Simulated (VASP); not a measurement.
```xyz
1
Lattice="-2.1481 2.1481 2.1481 2.1481 -2.1481 2.1481 2.1481 2.1481 -2.1481" Properties=species:S:1:pos:R:3 pbc="T T T"
Eu     0.0000     0.0000     0.0000
```

Calculation: PBEsol GGA, VASP's PBE PAW potentials (set 64) (plane waves; VASP). Run with 480 eV cut-off, 12×12×12 Γ-centred mesh, first-order Methfessel-Paxton smearing of 0.10 eV, potentials Eu_2.

The 4f electrons are frozen in the core of the lanthanide potential, so the 4f levels and their magnetism are missing.

Each relaxation starts from this cell; other phases were not tried.

Question: The cell is relaxed at 15 GPa. What happens?

Answer: The volume per atom goes from 39.65 to 22.08 Å³ (-44.3 %), and the conventional cubic cell (two atoms) becomes a = 3.5346 Å, b = 3.5346 Å, c = 3.5346 Å, α = 90.00°, β = 90.00°, γ = 90.00°, space group Im-3m.

Question: The cell is relaxed at 20 GPa. What happens?

Answer: The volume per atom goes from 39.65 to 19.95 Å³ (-49.7 %), and the conventional cubic cell (two atoms) becomes a = b = c = 3.417 Å, α = β = γ = 90.00°, space group Im-3m.

Failed runs are left out, and for metals the shear rows, which the mesh's noise covers.

The compound is Eu in the bcc structure.
